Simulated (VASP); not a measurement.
Calculation: PBEsol GGA, VASP's PBE PAW potentials (set 64) (plane waves; VASP).

A VASP calculation is set up with these files.

POSCAR:
```
VN
1
    0.0000000000     2.0379495295     2.0379495295
    2.0379495295     0.0000000000     2.0379495295
    2.0379495295     2.0379495295     0.0000000000
V N
1 1
Direct
  0.0000000000   0.0000000000   0.0000000000
  0.5000000000   0.5000000000   0.5000000000
```

**INCAR**
```
EDIFF  =  1E-7   # SCF stop (eV)
SIGMA  =  0.05   # width (eV)
ISMEAR  =  0
SYSTEM  =  VN
LASPH  =  .TRUE.   # aspherical one-centre terms
LORBIT  =  11
ALGO  =  Normal
LWAVE  =  .FALSE.
LCHARG  =  .FALSE.
PREC  =  Accurate
ENCUT  =  520
LREAL  =  .FALSE.   # projection in real space or not
ICHARG  =  11   # fixed density
GGA  =  PS
LMAXMIX  =  4
NELM  =  100
```

KPOINTS:
```
k-points along high-symmetry lines
15
Line-mode
Reciprocal
  0.000000   0.000000   0.000000 ! GAMMA
  0.500000   0.000000   0.500000 ! X

  0.500000   0.000000   0.500000 ! X
  0.625000   0.250000   0.625000 ! U

  0.375000   0.375000   0.750000 ! K
  0.000000   0.000000   0.000000 ! GAMMA

  0.000000   0.000000   0.000000 ! GAMMA
  0.500000   0.500000   0.500000 ! L

  0.500000   0.500000   0.500000 ! L
  0.500000   0.250000   0.750000 ! W

  0.500000   0.250000   0.750000 ! W
  0.500000   0.000000   0.500000 ! X
```

POTCAR, in this order: V_sv N (PBE.64 set). Program: vasp_std. Read from the step before: CHGCAR.

What VASP printed:

**OSZICAR**
```
       N       E                     dE             d eps       ncg     rms          rms(c)
DAV:   1     0.139425297667E+03    0.13943E+03   -0.10371E+04  2340   0.160E+03
DAV:   2    -0.132259567344E+02   -0.15265E+03   -0.14717E+03  2580   0.417E+02
DAV:   3    -0.185588721315E+02   -0.53329E+01   -0.52480E+01  2479   0.807E+01
DAV:   4    -0.186192587734E+02   -0.60387E-01   -0.60259E-01  2485   0.823E+00
DAV:   5    -0.186199342437E+02   -0.67547E-03   -0.67544E-03  2470   0.847E-01
DAV:   6    -0.186199472012E+02   -0.12958E-04   -0.12957E-04  2600   0.997E-02
DAV:   7    -0.186199474087E+02   -0.20753E-06   -0.20957E-06  2417   0.132E-02
DAV:   8    -0.186199474139E+02   -0.51359E-08   -0.51310E-08  1492   0.189E-03
   1 F= -.18619947E+02 E0= -.18618173E+02  d E =-.354892E-02
```

### OUTCAR
```
 val. band max:       11.8083142376   @ k =   0.2500   0.2500   0.2500

 cond. band min:      11.8208000569   @ k =   0.0000   0.0000   0.0000



 k-point     1 :       0.0000    0.0000    0.0000
  band No.  band energies     occupation
      1     -52.8347      2.00000
      2     -26.5571      2.00000
      3     -26.5571      2.00000
      4     -26.5571      2.00000
      5      -5.8436      2.00000
      6      10.0635      2.00000
      7      10.0635      2.00000
      8      10.0635      2.00000
      9      10.7141      2.00000
     10      10.7141      2.00000
     11      10.7141      2.00000
     12      11.8208      0.83008
     13      11.8208      0.83007

 k-point     2 :       0.0357    0.0000    0.0357
  band No.  band energies     occupation
      1     -52.8332      2.00000
      2     -26.5641      2.00000
      3     -26.5595      2.00000
      4     -26.5595      2.00000
      5      -5.8065      2.00000
      6       9.6269      2.00000
      7       9.8598      2.00000
      8       9.8598      2.00000
      9      10.6760      2.00000
     10      10.9525      2.00000
     11      10.9525      2.00000
     12      11.8329      0.57751
     13      12.2242      0.00000

 k-point     3 :       0.0714    0.0000    0.0714
  band No.  band energies     occupation
      1     -52.8289      2.00000
      2     -26.5846      2.00000
      3     -26.5664      2.00000
      4     -26.5664      2.00000
      5      -5.6975      2.00000
      6       8.8085      2.00000
      7       9.5315      2.00000
      8       9.5315      2.00000
      9      10.5651      2.00000
     10      11.3820      2.00000
     11      11.3820      2.00000
     12      11.8687      0.11633
     13      12.9415      0.00000

 k-point     4 :       0.1071    0.0000    0.1071
  band No.  band energies     occupation
      1     -52.8220      2.00000
      2     -26.6172      2.00000
      3     -26.5775      2.00000
      4     -26.5775      2.00000
...
```

The density is held fixed in this step, so its total energy and stress have no physical meaning.

The compound is VN in the rock salt structure, which distorts at low temperature. It was relaxed first. The run is not spin-polarised, so no magnetic state was tried. VASP warned that the highest band is occupied, so more bands are needed.
